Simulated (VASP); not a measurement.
# A VASP study of La2O3 (PBE + D3(BJ)): structure first, properties next, part 4 of 5

What structure and properties does PBE + D3(BJ) give La2O3, and how near are they to the measured ones? The start is a computed cell from the Materials Project.

VASP 6.6.1; PBE with D3(BJ); plane waves and PAW (La, O).

So far, gap on the k-mesh (eV): step 2 (full relaxation (PBE + D3(BJ))) 3.90; step 3 (density, ELF and potential (PBE + D3(BJ))) 3.90; step 5 (total and projected DOS (PBE + D3(BJ))) 3.88. The relaxed cell has a = 3.919, c = 6.099 Å (conventional setting).

### 6. Core-level energies (PBE + D3(BJ))

Core levels shift with the potential at each site, so they tell like atoms on unlike sites apart.

Contents of INCAR:

```
SYSTEM = La2O3
PREC = Accurate
ENCUT = 520
EDIFF = 1E-06
NELM = 100
ISMEAR = 0
SIGMA = 0.05
LREAL = .FALSE.
ALGO = Normal
GGA = PE
IVDW = 12
NBANDS = 26
LASPH = .TRUE.
LORBIT = 11
LWAVE = .FALSE.
LCHARG = .FALSE.
KPAR = 4
ICORELEVEL = 1
```

Contents of POSCAR:

```
La2O3
1.0
    3.9189284671      0.0000000000      0.0000000000
   -1.9594642336      3.3938916082      0.0000000000
    0.0000000000      0.0000000000      6.0994559889
La O
2 3
Direct
    0.6666666700      0.3333333300      0.7541538505
    0.3333333300      0.6666666700      0.2458461495
    0.6666666700      0.3333333300      0.3540896944
    0.3333333300      0.6666666700      0.6459103056
    0.0000000000      0.0000000000      0.0000000000
```

Contents of KPOINTS:

```
Automatic mesh
0
Gamma
8 8 5
0 0 0
```

Potentials, in the order of the species: La and O (PBE family, release 64).

Started as:

```console
> mpirun -np 4 vasp_std
```

The log of the run:

```text
[... set-up lines as in an earlier step ...]
 entering main loop
       N       E                     dE             d eps       ncg     rms          rms(c)
DAV:   1     0.476830147849E+03    0.47683E+03   -0.15590E+04  2144   0.237E+03
DAV:   2     0.916837281375E+02   -0.38515E+03   -0.37478E+03  2904   0.380E+02
DAV:   3    -0.297901273938E+02   -0.12147E+03   -0.11764E+03  3558   0.201E+02
DAV:   4    -0.464706225338E+02   -0.16680E+02   -0.16654E+02  3610   0.829E+01
DAV:   5    -0.474612029015E+02   -0.99058E+00   -0.98996E+00  3560   0.232E+01    0.149E+01
DAV:   6    -0.418216758803E+02    0.56395E+01   -0.50173E+01  3272   0.409E+01    0.754E+00
DAV:   7    -0.418112356580E+02    0.10440E-01   -0.54534E+00  4048   0.232E+01    0.350E+00
DAV:   8    -0.418072231934E+02    0.40125E-02   -0.53852E-01  3648   0.611E+00    0.126E+00
DAV:   9    -0.418047694863E+02    0.24537E-02   -0.81983E-02  3688   0.232E+00    0.376E-01
DAV:  10    -0.418070459989E+02   -0.22765E-02   -0.33366E-02  3584   0.122E+00    0.185E-01
DAV:  11    -0.418078969491E+02   -0.85095E-03   -0.95578E-03  3560   0.738E-01    0.123E-01
DAV:  12    -0.418081540685E+02   -0.25712E-03   -0.21468E-03  3248   0.334E-01    0.599E-02
DAV:  13    -0.418081802986E+02   -0.26230E-04   -0.11087E-03  3720   0.225E-01    0.217E-02
DAV:  14    -0.418081882713E+02   -0.79728E-05   -0.14684E-04  3328   0.894E-02    0.133E-02
DAV:  15    -0.418081860111E+02    0.22603E-05   -0.44517E-05  3824   0.484E-02    0.292E-03
DAV:  16    -0.418081861966E+02   -0.18551E-06   -0.41775E-06  2728   0.154E-02
   1 F= -.43112232E+02 E0= -.43112232E+02  d E =-.799664E-17
```

Run time: 30 s. Hardware: 4 MPI ranks of AMD EPYC 7R43, shared host; peak memory 0.95 GiB.

OUTCAR, selected parts (step 6):

```text
   NELECT =      40.0000    total number of electrons

 the core state eigenenergies are
   1-  1s -38724.9089  2s  -6150.3529  2p  -5509.8424  3s  -1302.5858  3p  -1098.1663
       3d   -804.7580  4s   -250.1092  4p   -183.6857  4d    -87.6454
   2-  1s -38724.9089  2s  -6150.3529  2p  -5509.8424  3s  -1302.5858  3p  -1098.1663
       3d   -804.7580  4s   -250.1092  4p   -183.6857  4d    -87.6454
   3-  1s   -497.3779
   4-  1s   -497.3779
   5-  1s   -497.2283

 E-fermi :   6.3147

 k-point     1 :       0.0000    0.0000    0.0000
  band No.  band energies     occupation
    ...
     16       3.9632      2.00000
     17       4.3834      2.00000
     18       5.6664      2.00000
     19       5.6664      2.00000
     20       5.9368      2.00000
     21      10.4040      0.00000
     22      10.6730      0.00000
     23      10.6730      0.00000
     24      11.2760      0.00000
     25      11.4728      0.00000
    ...

 Edisp (eV)   -1.30405

  Total       0.00322     0.00322    -0.01859    -0.00000     0.00000    -0.00000
  in kB       0.06359     0.06359    -0.36719    -0.00000     0.00000    -0.00000
  external pressure =       -0.08 kB  Pullay stress =        0.00 kB

 POSITION                                       TOTAL-FORCE (eV/Angst)
 -----------------------------------------------------------------------------------
      1.95946      1.13130      4.59993        -0.000000      0.000000      0.007619
     -0.00000      2.26259      1.49953         0.000000     -0.000000     -0.007619
      1.95946      1.13130      2.15975        -0.000000      0.000000     -0.007598
     -0.00000      2.26259      3.93970         0.000000      0.000000      0.007598
      0.00000      0.00000      0.00000        -0.000000      0.000000      0.000000
 -----------------------------------------------------------------------------------
    total drift:                                0.000000      0.000000      0.000000

  FREE ENERGIE OF THE ION-ELECTRON SYSTEM (eV)
  ---------------------------------------------------
  free  energy   TOTEN  =       -43.1122323100 eV

  energy  without entropy=      -43.1122323100  energy(sigma->0) =      -43.11223231

[... 9 parts as in an earlier step ...]

[... 7 further parts left out ...]
```

These are scalar-relativistic Kohn-Sham levels of the ground state, with no core hole, so they are not binding energies.

This step gave:

```yaml
electronic_steps: 16
bands: 26
irreducible_k_points: 40
fermi_energy: 6.315 eV
pressure: -0.008000 GPa
valence_top_at_k: 0.25, 0.25, 0.4
least_direct_gap_at_k: 0.375, 0.25, 0
gap_on_the_k_mesh: 3.899 eV
least_direct_gap_on_the_k_mesh: 4.070 eV
```

Kohn-Sham core levels. Core levels, by row:

| atom | shell | level below the valence-band top (eV) |
| --- | --- | --- |
| La1 | 1s | 38731 |
| La1 | 2s | 6156 |
| La1 | 2p | 5516 |
| La1 | 3s | 1309 |
| La1 | 3p | 1104 |
| La1 | 3d | 810.8 |
| La1 | 4s | 256.1 |
| La1 | 4p | 189.7 |
| La1 | 4d | 93.67 |
| La2 | 1s | 38731 |
| La2 | 2s | 6156 |
| La2 | 2p | 5516 |
| La2 | 3s | 1309 |
| La2 | 3p | 1104 |
| La2 | 3d | 810.8 |
| La2 | 4s | 256.1 |
| La2 | 4p | 189.7 |
| La2 | 4d | 93.67 |
| O3 | 1s | 503.4 |
| O4 | 1s | 503.4 |
| O5 | 1s | 503.3 |

The O 1s level differs by about 0.1 eV between unlike sites.

### 7. Independent-particle dielectric function (PBE + D3(BJ))

LOPTICS sums transitions from filled to empty bands. The mesh is finer than in the run before. NBANDS is raised for it.

INCAR, as its differences from that of step 6:

```diff
@@ -11,3 +11,3 @@
 IVDW = 12
-NBANDS = 26
+NBANDS = 60
 LASPH = .TRUE.
@@ -17,2 +17,4 @@
 KPAR = 4
-ICORELEVEL = 1
+LOPTICS = .TRUE.
+NEDOS = 1500
+CSHIFT = 0.1
```

POSCAR is that of step 6.

Contents of KPOINTS:

```
Automatic mesh
0
Gamma
12 12 7
0 0 0
```

Started as:

```console
> mpirun -np 4 vasp_std
```

The log of the run:

```text
[... set-up lines as in an earlier step ...]
 entering main loop
       N       E                     dE             d eps       ncg     rms          rms(c)
DAV:   1     0.381862718537E+03    0.38186E+03   -0.13669E+04 19160   0.103E+03
DAV:   2     0.174474699801E+02   -0.36442E+03   -0.27557E+03 14520   0.218E+02
DAV:   3    -0.429496855949E+02   -0.60397E+02   -0.55972E+02 14512   0.949E+01
DAV:   4    -0.473447073602E+02   -0.43950E+01   -0.42953E+01 20452   0.233E+01
DAV:   5    -0.475523015041E+02   -0.20759E+00   -0.20611E+00 22828   0.437E+00    0.148E+01
DAV:   6    -0.421803334507E+02    0.53720E+01   -0.12491E+01 21472   0.170E+01    0.775E+00
DAV:   7    -0.418072964703E+02    0.37304E+00   -0.12533E+00 21188   0.749E+00    0.353E+00
DAV:   8    -0.417939664662E+02    0.13330E-01   -0.30978E-01 19504   0.231E+00    0.124E+00
DAV:   9    -0.418060438008E+02   -0.12077E-01   -0.43107E-02 20148   0.101E+00    0.389E-01
DAV:  10    -0.418068868432E+02   -0.84304E-03   -0.51573E-03 19648   0.297E-01    0.258E-01
DAV:  11    -0.418080915382E+02   -0.12047E-02   -0.16256E-03 19124   0.199E-01    0.540E-02
DAV:  12    -0.418081093789E+02   -0.17841E-04   -0.12230E-04 17908   0.716E-02    0.178E-02
DAV:  13    -0.418081495372E+02   -0.40158E-04   -0.56292E-05 14724   0.270E-02    0.702E-03
DAV:  14    -0.418081546877E+02   -0.51505E-05   -0.53477E-06 16680   0.116E-02    0.310E-03
DAV:  15    -0.418081554272E+02   -0.73955E-06   -0.14154E-06 13404   0.496E-03
   1 F= -.43112202E+02 E0= -.43112202E+02  d E =-.954912E-13
 optical routines
 imaginary and real dielectric function
 recalculating local potential from charge density
 direction            1
 direction            2
 direction            3
```

It took 2.2 min on 4 MPI ranks; peak memory 3.6 GiB; 8.8 min of CPU time.

From OUTCAR (step 7):

```text
   k-points           NKPTS =    112   k-points in BZ     NKDIM =    112   number of bands    NBANDS=     60

   NELECT =      40.0000    total number of electrons

 E-fermi :   6.2795

 k-point     1 :       0.0000    0.0000    0.0000
  band No.  band energies     occupation
    ...
     16       3.9628      2.00000
     17       4.3835      2.00000
     18       5.6668      2.00000
     19       5.6668      2.00000
     20       5.9368      2.00000
     21      10.4040      0.00000
     22      10.6731      0.00000
     23      10.6731      0.00000
     24      11.2760      0.00000
     25      11.4728      0.00000
    ...

 Edisp (eV)   -1.30405

  Total       0.00472     0.00472    -0.01791    -0.00000    -0.00000     0.00000
  in kB       0.09322     0.09322    -0.35368    -0.00000    -0.00000     0.00000
  external pressure =       -0.06 kB  Pullay stress =        0.00 kB

 POSITION                                       TOTAL-FORCE (eV/Angst)
 -----------------------------------------------------------------------------------
      1.95946      1.13130      4.59993         0.000000     -0.000000      0.007251
     -0.00000      2.26259      1.49953         0.000000      0.000000     -0.007251
      1.95946      1.13130      2.15975         0.000000      0.000000     -0.007614
     -0.00000      2.26259      3.93970        -0.000000     -0.000000      0.007614
      0.00000      0.00000      0.00000         0.000000      0.000000      0.000000
 -----------------------------------------------------------------------------------
    total drift:                                0.000000      0.000000      0.000000

  FREE ENERGIE OF THE ION-ELECTRON SYSTEM (eV)
  ---------------------------------------------------
  free  energy   TOTEN  =       -43.1122015406 eV

  energy  without entropy=      -43.1122015406  energy(sigma->0) =      -43.11220154

 plasma frequency squared (from intraband transitions) (eV^2)
  --------------------------------------------------------------------------------------
       0.000      -0.000       0.000
      -0.000       0.000      -0.000
       0.000      -0.000       0.000

[... 8 parts as in an earlier step ...]

[... 8 further parts left out ...]
```

These are independent-particle spectra without excitons or local fields, and fine structure depends on the mesh and on CSHIFT.

Numbers from this step:

| Quantity | Value |
| --- | --- |
| electronic steps | 15 |
| bands | 60 |
| irreducible k points | 112 |
| Fermi energy | 6.279 eV |
| pressure | -0.005575 GPa |
| valence top at k | 0.25, 0.25, 0.4286 |
| least direct gap at k | 0.3333, 0.3333, 0 |
| gap on the k-mesh | 3.885 eV |
| least direct gap on the k-mesh | 3.977 eV |

The imaginary dielectric function has structure finer than the step of the table below, so its rows give means over 1 eV, whole bins alone (the curve runs from 0 to 25.0 eV). Peaks (eV: height): xx 7.3: 6.80, 9.9: 7.50, 22.8: 2.92; zz 6.1: 6.73, 7.6: 6.61, 9.2: 6.48, 18.4: 3.66, 20.8: 3.13.

The imaginary dielectric function by photon energy; means over each step:

| photon energy (eV) | xx | zz |
| --- | --- | --- |
| 1 | 0.0150 | 0.0150 |
| 2 | 0.0362 | 0.0363 |
| 3 | 0.0825 | 0.0831 |
| 4 | 0.654 | 0.701 |
| 5 | 3.47 | 3.45 |
| 6 | 5.64 | 6.25 |
| 7 | 5.99 | 5.64 |
| 8 | 5.30 | 5.05 |
| 9 | 5.32 | 5.54 |
| 10 | 6.41 | 4.94 |
| 11 | 2.70 | 1.68 |
| 12 | 1.44 | 0.854 |
| 13 | 0.719 | 0.451 |
| 14 | 0.679 | 0.511 |
| 15 | 0.956 | 0.880 |
| 16 | 1.19 | 1.67 |
| 17 | 1.32 | 1.78 |
| 18 | 2.31 | 3.03 |
| 19 | 2.03 | 2.67 |
| 20 | 2.21 | 2.56 |
| 21 | 2.56 | 2.82 |
| 22 | 2.45 | 2.56 |
| 23 | 2.48 | 1.76 |
| 24 | 1.28 | 1.01 |

Table of real dielectric function by photon energy:

| photon energy (eV) | xx | zz |
| --- | --- | --- |
| 0 | 4.90 | 4.80 |
| 1 | 4.97 | 4.87 |
| 2 | 5.21 | 5.11 |
| 3 | 5.75 | 5.65 |
| 4 | 7.22 | 7.15 |
| 5 | 7.72 | 8.38 |
| 6 | 6.25 | 5.08 |
| 7 | 4.20 | 3.42 |
| 8 | 2.02 | 1.13 |
| 9 | 2.05 | 1.97 |
| 10 | -0.965 | -1.57 |
| 11 | -2.01 | -1.43 |
| 12 | -1.01 | -0.285 |
| 13 | -0.0973 | 0.545 |
| 14 | 0.843 | 1.44 |
| 15 | 1.20 | 1.91 |
| 16 | 1.25 | 2.20 |
| 17 | 1.83 | 2.15 |
| 18 | 1.01 | 1.98 |
| 19 | 1.15 | 0.595 |
| 20 | 0.925 | 0.773 |
| 21 | 0.416 | -0.188 |
| 22 | 0.0886 | -0.473 |
| 23 | -1.05 | -1.25 |
| 24 | -1.45 | -1.11 |

The mean of ε2 over directions passes 5 % of its top at 4.00 eV, against a least direct gap of 3.98 eV on this mesh, so absorption sets in close to the direct gap.

(Part 4 of 5 ends here.)

[Lines on the potential files, build, host, timing and source positions are cut from VASP's logs without a mark.]

[Logs are printed without paths, hosts, clocks, repeated set-up lines and the standing remarks that a program may print on its own settings, such as how far it seeks lower states.]

[Hosts, paths, dates, database ids (printed as entryN), source tags and the programs' standing remarks are cut or masked in the printed files.]

[A measured line is paired with the nearest computed mode of its activity, which favours agreement.]

[In band tables of VASP the shares of atoms and orbitals are scaled to a sum of 1 inside the atoms' spheres.]
